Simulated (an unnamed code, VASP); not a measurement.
# SrCoO2 (infinite layer prototype): VASP beside the unnamed code

Wanted: the spread between two codes on one cell, functional and k mesh. The cell is invented: As first built, before any earlier steps moved the atoms or strained the cell (in the runner's words): infinite layer prototype, lattice guessed from radii. It may not be a known or stable phase. The cell is taken from a series of runs on this material, whose earlier steps may have relaxed, scaled, displaced or heated it; both programs get it as it stands.

Main program and level: unnamed code; plane waves, with VASP 6.6.1 beside it; PBE, DFT+U.

**1. Set-up**

Symmetry: Cmmm, No. 65, orthorhombic system. The conventional cell has a = 5.515 Å, b = 5.620 Å, c = 3.415 Å, α = 90.00°, β = 90.00°, γ = 90.00°. Nearest to Sr lie 8 O at 2.61 Å. Co has 4 O at 1.97 Å nearest. Nearest to O lie 2 Co at 1.97 Å and 4 Sr at 2.61 Å. O has 2 Co at 1.97 Å and 4 Sr at 2.61 Å nearest. As first built, before any earlier steps moved the atoms or strained the cell (in the runner's words): infinite layer prototype, lattice guessed from radii. Farther neighbours and most contacts between anions are not listed.

**2. The unnamed code: single point, PBE, DFT+U**

The unnamed code runs on its default PAW (the set named soft_2) files.

With cell and atoms fixed, the geometry can't cause a difference; cores, projectors, grids and the points listed under the comparison can.

Input file input.yaml:

```yaml
crystal:
  lattice:
    - [-3.937063853, -0.037176496, 0.0]
    - [-0.037176496, -3.937063853, -3.415201044]
    - [-0.037176496, -3.937063853, 3.415201044]
  atoms:
    - { symbol: Sr, position: [0.5, 0.0, 0.5] }
    - { symbol: Sr, position: [0.5, 0.5, 0.0] }
    - { symbol: Co, position: [0.0, 0.5, 0.5], spin: 3.0 }
    - { symbol: Co, position: [0.0, 0.0, 0.0], spin: -3.0 }
    - { symbol: O, position: [0.5, 0.5, 0.5] }
    - { symbol: O, position: [0.5, 0.0, 0.0] }
    - { symbol: O, position: [0.0, 0.25, 0.25] }
    - { symbol: O, position: [0.0, 0.75, 0.75] }
magnetization:
  spin_polarized: true
kpoints:
  mp_grid: { grid: [10, 8, 8] }
hamiltonian:
  xc: pbe
  hubbard:
    sites:
      - { species: Co, l: d, u_eff: 1.4 }
      - { site: 2, l: d, u_eff: 1.4, starting_ns: [{ spin: up, occupation_matrix: co2_major }, { spin: down, occupation_matrix: co2_minor }] }
      - { site: 3, l: d, u_eff: 1.4, starting_ns: [{ spin: up, occupation_matrix: co2_minor }, { spin: down, occupation_matrix: co2_major }] }
    projectors: ortho-atomic
    occupation_matrices:
      co2_major:
        matrix:
          - [0.945, 0.0, 0.0, 0.0, 0.003]
          - [0.0, 0.996, 0.002, 0.0, 0.0]
          - [0.0, 0.002, 0.996, 0.0, 0.0]
          - [0.0, 0.0, 0.0, 0.895, 0.0]
          - [0.003, 0.0, 0.0, 0.0, 0.998]
      co2_minor:
        matrix:
          - [0.763, 0.0, 0.0, 0.0, -0.235]
          - [0.0, 0.567, -0.397, 0.0, 0.0]
          - [0.0, -0.397, 0.567, 0.0, 0.0]
          - [0.0, 0.0, 0.0, 0.273, 0.0]
          - [-0.235, 0.0, 0.0, 0.0, 0.471]
scf:
  occupations: { method: fermi_dirac, width: 0.05 }
output:
  eigenvalues: true
```

Run with:

```sh
$ dft run input.yaml --threads 4 --pin off --max-ram 8192MiB --backend cpu --events-out ev --progress --plain --runs-dir out
```

Numbers of over 12 decimals in the logs are rounded to 6 here.

Log:

```text
Engine: dft, aarch64-unknown-linux-gnu
Pseudopotentials: kind: paw
Pseudopotential: Sr, paw, valence charge 10, recommended cutoff 420 eV (normal), Sr.paw
Pseudopotential: Co, paw, valence charge 17, recommended cutoff 420 eV (normal), Co.paw
Pseudopotential: O, paw, valence charge 6, recommended cutoff 420 eV (normal), O.paw
Functional definition: PBE
  parameter kappa = 0.804
  parameter beta = 0.066725
  exchange = pbe_x(kappa = kappa, mu = beta*pi^2/3)
  correlation = pbe_c(beta = beta)
Crystal: 8 atoms, lattice volume = 105.865 Å³
Basis set: ecut = 420 eV, 2083 PW (Γ)
Bands: 51, of which v1, the nominal top of the filled ones, is band 39 counted from 1 (38 counted from 0)
Symmetry: 4 space group operations
Space group: C2/m (ITA 12), of the structure as read, at distance tolerance 4.7e-5 Å
Magnetic group: BNS 12.64 (UNI 71), of the structure as read, at distance tolerance 4.7e-5 Å
k-points: 186 of 640
Non-local potential: Sr, projectors of the file, l = 0: 3, l = 1: 2, l = 2: 2
Non-local potential: Co, projectors of the file, l = 0: 3, l = 1: 2, l = 2: 3, l = 3: 1
Non-local potential: O, projectors of the file, l = 0: 2, l = 1: 2, l = 2: 1
PAW form: soft (Blöchl's): semilocal exchange-correlation on the pseudo side does not see the compensation charge
PAW one-centre angular grid: Sr, 110 points (default); XC on 64 Gauss nodes
PAW one-centre angular grid: Co, 590 points (default); XC on 64 Gauss nodes
PAW one-centre angular grid: O, 110 points (default); XC on 64 Gauss nodes
Initial density: superposition of atomic densities (chi_scale 0.1, normalization cell, long waves kept (reshape's long-wave potential 0.00 eV rms))
Starting moments: Σ|m| = 6 μB on 2 of 8 sites
Starting magnetic order: antiferromagnet; a translation exchanges its spin sublattices: spin-degenerate at every k-point
Initial wavefunctions: pseudopotential atomic-orbital guess
Functional: x = pbe(κ = 0.804, μ = 0.219515), c = pbe(β = 0.066725)
SCF iter   1: F=—  HF=-19615.423398 eV  |F-HF|=—  |Δ(HF+E_count)|=         —  Δρ=1.17e-1 (↑1.17e-1 ↓1.17e-1)  dr2=2.66e1  dr2_m=5.43e0  M=0.000 μB ∫|m|=3.556 μB  β_m=0.30  ethr=3.10e-3  ⟨swp⟩=7.9  Hψ=43665  notcnv=0  defer=136
preconditioner: auto → Kerker (q_TF=auto, 2.593 Å⁻¹)  [metal: Δε(μ)=0.006 eV  Ē_g=12.445 eV  σ=0.050 eV  W_gap=0.03  n_scr=34 (ndim 8)  ℏωp=27.5 eV  f_vac=0.000  D(μ)=7.82/eV (n_scr^D=86)]
spin=Collinear: Kerker preconditioning applied to the charge; magnetization (m = ρ↑ − ρ↓) channel mixes plain (no charge-response kernel on spin).
SCF iter   2: F=—  HF=-19613.169458 eV  |F-HF|=—  |Δ(HF+E_count)|=    2.25e0  Δρ=4.55e-2 (↑4.55e-2 ↓4.55e-2)  dr2=3.75e0  dr2_m=4.76e-1  M=0.000 μB ∫|m|=5.067 μB  β_m=1.00  ethr=3.10e-3  ⟨swp⟩=3.0  Hψ=21070  notcnv=0  defer=629
SCF iter   3: F=—  HF=-19613.047587 eV  |F-HF|=—  |Δ(HF+E_count)|=   1.22e-1  Δρ=2.23e-2 (↑2.23e-2 ↓2.23e-2)  dr2=1.39e0  dr2_m=5.42e-3  M=0.000 μB ∫|m|=5.102 μB  β_m=0.30  ethr=3.10e-3  ⟨swp⟩=2.1  Hψ=14621  notcnv=0  defer=634
SCF iter   4: F=—  HF=-19612.995736 eV  |F-HF|=—  |Δ(HF+E_count)|=   5.19e-2  Δρ=1.02e-2 (↑1.02e-2 ↓1.02e-2)  dr2=3.29e-1  dr2_m=1.73e-2  M=0.000 μB ∫|m|=5.089 μB  β_m=0.30  ethr=1.78e-3  ⟨swp⟩=3.0  Hψ=15904  notcnv=0  defer=636
SCF iter   5: F=—  HF=-19613.010877 eV  |F-HF|=—  |Δ(HF+E_count)|=   1.51e-2  Δρ=9.13e-3 (↑9.13e-3 ↓9.13e-3)  dr2=1.72e-1  dr2_m=3.80e-2  M=0.000 μB ∫|m|=5.246 μB  β_m=1.00  ethr=4.22e-4  ⟨swp⟩=3.4  Hψ=18275  notcnv=0  defer=583
SCF iter   6: F=—  HF=-19613.012356 eV  |F-HF|=—  |Δ(HF+E_count)|=   1.48e-3  Δρ=4.08e-3 (↑4.08e-3 ↓4.08e-3)  dr2=2.53e-2  dr2_m=4.98e-3  M=0.000 μB ∫|m|=5.219 μB  β_m=0.30  ethr=2.20e-4  ⟨swp⟩=3.2  Hψ=16618  notcnv=0  defer=588
SCF iter   7: F=—  HF=-19613.040946 eV  |F-HF|=—  |Δ(HF+E_count)|=   2.86e-2  Δρ=3.27e-3 (↑3.27e-3 ↓3.27e-3)  dr2=2.10e-2  dr2_m=1.67e-3  M=0.000 μB ∫|m|=5.237 μB  β_m=1.00  ethr=3.24e-5  ⟨swp⟩=2.1  Hψ=16011  notcnv=0  defer=560
SCF iter   8: F=—  HF=-19613.060071 eV  |F-HF|=—  |Δ(HF+E_count)|=   1.91e-2  Δρ=2.24e-3 (↑2.24e-3 ↓2.24e-3)  dr2=4.75e-3  dr2_m=2.99e-3  M=0.000 μB ∫|m|=5.291 μB  β_m=1.00  ethr=2.69e-5  ⟨swp⟩=2.0  Hψ=17625  notcnv=0  defer=560
SCF iter   9: F=—  HF=-19613.067608 eV  |F-HF|=—  |Δ(HF+E_count)|=   7.54e-3  Δρ=1.27e-3 (↑1.27e-3 ↓1.27e-3)  dr2=1.49e-3  dr2_m=8.55e-4  M=0.000 μB ∫|m|=5.321 μB  β_m=1.00  ethr=6.09e-6  ⟨swp⟩=2.0  Hψ=16176  notcnv=0  defer=560
SCF iter  10: F=—  HF=-19613.074594 eV  |F-HF|=—  |Δ(HF+E_count)|=   6.99e-3  Δρ=1.07e-3 (↑1.07e-3 ↓1.07e-3)  dr2=1.07e-3  dr2_m=5.85e-4  M=0.000 μB ∫|m|=5.346 μB  β_m=0.30  ethr=1.90e-6  ⟨swp⟩=2.0  Hψ=11782  notcnv=0  defer=560
[...]
spin-set hold released at iteration 10 (site moments contracting): the magnetisation degrees of freedom join the quasi-Newton model from the next iteration; the mixer history was flushed
SCF iter  11: F=—  HF=-19613.080323 eV  |F-HF|=—  |Δ(HF+E_count)|=   5.73e-3  Δρ=1.43e-3 (↑1.43e-3 ↓1.43e-3)  dr2=1.19e-3  dr2_m=1.47e-3  M=0.000 μB ∫|m|=5.367 μB  β_m=0.52  ethr=1.37e-6  ⟨swp⟩=2.0  Hψ=15887  notcnv=0  defer=560
SCF iter  12: F=—  HF=-19613.088878 eV  |F-HF|=—  |Δ(HF+E_count)|=   8.55e-3  Δρ=1.42e-3 (↑1.42e-3 ↓1.42e-3)  dr2=6.97e-4  dr2_m=1.71e-3  M=0.000 μB ∫|m|=5.426 μB  β_m=0.82  ethr=1.37e-6  ⟨swp⟩=2.0  Hψ=16244  notcnv=0  defer=560
SCF iter  13: F=—  HF=-19613.090309 eV  |F-HF|=—  |Δ(HF+E_count)|=   1.43e-3  Δρ=4.90e-4 (↑4.90e-4 ↓4.90e-4)  dr2=5.42e-4  dr2_m=1.12e-4  M=0.000 μB ∫|m|=5.464 μB  β_m=0.75  ethr=8.94e-7  ⟨swp⟩=2.0  Hψ=16225  notcnv=0  defer=560
SCF iter  14: F=—  HF=-19613.090246 eV  |F-HF|=—  |Δ(HF+E_count)|=   6.23e-5  Δρ=3.08e-4 (↑3.08e-4 ↓3.08e-4)  dr2=1.98e-4  dr2_m=1.77e-5  M=0.000 μB ∫|m|=5.464 μB  β_m=0.83  ethr=6.95e-7  ⟨swp⟩=2.0  Hψ=13482  notcnv=0  defer=560
SCF iter  15: F=—  HF=-19613.090231 eV  |F-HF|=—  |Δ(HF+E_count)|=   1.50e-5  Δρ=1.22e-4 (↑1.22e-4 ↓1.22e-4)  dr2=4.49e-5  dr2_m=1.69e-6  M=0.000 μB ∫|m|=5.465 μB  β_m=0.78  ethr=2.54e-7  ⟨swp⟩=2.0  Hψ=12496  notcnv=0  defer=560
SCF iter  16: F=—  HF=-19613.090230 eV  |F-HF|=—  |Δ(HF+E_count)|=   1.68e-6  Δρ=5.78e-5 (↑5.78e-5 ↓5.78e-5)  dr2=1.06e-5  dr2_m=9.33e-7  M=0.000 μB ∫|m|=5.465 μB  β_m=0.89  ethr=5.76e-8  ⟨swp⟩=2.0  Hψ=13825  notcnv=0  defer=560
SCF iter  17: F=—  HF=-19613.090232 eV  |F-HF|=—  |Δ(HF+E_count)|=   2.71e-6  Δρ=4.38e-5 (↑4.38e-5 ↓4.38e-5)  dr2=5.65e-6  dr2_m=5.87e-7  M=0.000 μB ∫|m|=5.465 μB  β_m=0.95  ethr=1.36e-8  ⟨swp⟩=2.0  Hψ=13851  notcnv=0  defer=560
SCF iter  18: F=—  HF=-19613.090234 eV  |F-HF|=—  |Δ(HF+E_count)|=   1.38e-6  Δρ=2.44e-5 (↑2.44e-5 ↓2.44e-5)  dr2=1.77e-6  dr2_m=1.06e-7  M=0.000 μB ∫|m|=5.465 μB  β_m=0.87  ethr=7.24e-9  ⟨swp⟩=2.0  Hψ=12374  notcnv=0  defer=560
SCF iter  19: F=—  HF=-19613.090234 eV  |F-HF|=—  |Δ(HF+E_count)|=   2.74e-7  Δρ=1.56e-5 (↑1.56e-5 ↓1.56e-5)  dr2=5.20e-7  dr2_m=6.42e-8  M=0.000 μB ∫|m|=5.465 μB  β_m=0.94  ethr=2.27e-9  ⟨swp⟩=2.0  Hψ=12683  notcnv=0  defer=560
SCF iter  20: F=-19613.090234 eV  HF=-19613.090234 eV  |F-HF|=2.00e-8  |Δ(HF+E_count)|=   2.17e-7  Δρ=6.43e-6 (↑6.43e-6 ↓6.43e-6)  dr2=7.36e-8  dr2_m=1.68e-8  M=0.000 μB ∫|m|=5.465 μB  ethr=1.28e-10  ⟨swp⟩=10.6  Hψ=37285  notcnv=0
SCF 1 converged in 20 iterations: F = -19613.090234 eV  dr2 = 7.36e-8
  greatest PAW one-centre occupation: 1.003 electrons in one spin orbital (limit 2), on the Co atom at site 3 (counted from 0), in its partial waves of l = 1
SCF converged after 20 iterations
Magnetization: 0.0000 μB (39.0000 up, 39.0000 down)
Absolute magnetization: 5.4642 μB (∫|ρ↑−ρ↓|, with the PAW one-centre terms)
Spin contamination: 2.7685 ħ² per cell (⟨S²⟩ above its minimum at these occupations)
Per-site moments (μB) at R_I (Å): [(6.085006607225069e-17, 1.074985), (-6.085006607225069e-17, 1.074985), (2.292379, 0.812056), (-2.292379, 0.812056), (0.158672, 0.812056), (-0.158672, 0.812056), (2.8274800677242806e-17, 0.812056), (-3.6546446864625255e-17, 0.812056)]
Free energy (F): -19613.090234 eV
Harris-Foulkes:  -19613.090234 eV  (|F-HF|=2.00e-8)
Internal energy: -19613.079791 eV  (E = F + TS)
E sigma→0 (E₀):  -19613.085013 eV
Entropy (-TS):   -0.010443 eV (-1.305 meV/atom)
Fermi energy:    11.367730 eV
--- Per-component energies (eV) ---
  E_band       = -822.048878
  E_kinetic    = 2088.774682
  E_local      = -10135.655514  (includes V_loc(G=0)·N_el)
  E_nonlocal   = 1518.110590
  E_hartree    = 4012.946849
  E_xc         = -958.679805
  E_vxc        = -1109.498043  (∫ρ·V_xc dr)
  E_hubbard    = 0.957935  (on-site DFT+U / exact-exchange correction)
  E_vhub       = -8.450916  (the Hubbard potential's part of the band-sum identity)
  E_paw        = -9053.728434  (= ΣΔE_a)
  E_vpaw       = -1201.246722  (= ΣTr[D̂ρ^β])
  E_aug_tail   = 0.010027  (compensation charges beyond the density's cutoff)
  E_ewald      = -7085.816121
  E_smearing   = -0.010443  (= −TS)
  E_closure    = 0.000000  (closes the sum)
  Σ components = -19613.090234   (vs F -19613.090234, Δ=0.00e0)
--- Specified on-site occupations, and those of the state reported ---
  electrons in the specified blocks: 14.9420 specified, 14.8096 found
  site 2 (l=d) ↓: largest change of an orbital's occupation 0.1909; electrons 2.6410 specified, 2.5070 found; spectral distance 0.1164
  site 3 (l=d) ↑: largest change of an orbital's occupation 0.1909; electrons 2.6410 specified, 2.5070 found; spectral distance 0.1164
  site 3 (l=d) ↓: largest change of an orbital's occupation 0.0727; electrons 4.8300 specified, 4.8979 found; spectral distance 0.0561
  site 2 (l=d) ↑: largest change of an orbital's occupation 0.0727; electrons 4.8300 specified, 4.8979 found; spectral distance 0.0561
--- Band table (eV; the first three rows and the last of 372) ---
  k-point 0 ↑: bands = [... 35 lower, 9.1168, 9.2765, 9.6568, 9.7951, 11.3563, 11.7191, 12.2118, 12.7497, ... 8 higher]
  k-point 1 ↑: bands = [... 35 lower, 9.1036, 9.2408, 9.6568, 9.8051, 11.3935, 11.7080, 12.1876, 12.8545, ... 8 higher]
  k-point 2 ↑: bands = [... 35 lower, 9.1175, 9.2613, 9.6412, 9.7952, 11.4542, 11.6879, 12.1534, 13.1822, ... 8 higher]
  k-point 185 ↓: bands = [... 35 lower, 9.4597, 9.6452, 10.5489, 10.8772, 12.0532, 12.1693, 14.1390, 14.4096, ... 8 higher]
Occupation matrices written to <dir>
```

It took 32 s on 4 threads of Arm Neoverse V1, shared host; peak memory 1.6 GiB.

The column dr2 measures how far the density is from self-consistency, as an energy; F and HF (Harris–Foulkes) agree once it is small.

(Part 1 of 2 ends here.)

[Lines on the potential files, build, host, timing and source positions are cut from VASP's logs without a mark.]

[Logs are printed without paths, hosts, clocks, repeated set-up lines and the standing remarks that a program may print on its own settings, such as how far it seeks lower states.]

[Hosts, paths, dates, database ids (printed as entryN), source tags and the programs' standing remarks are cut or masked in the printed files.]

[VASP runs that did not converge can be left out without a line of their own.]
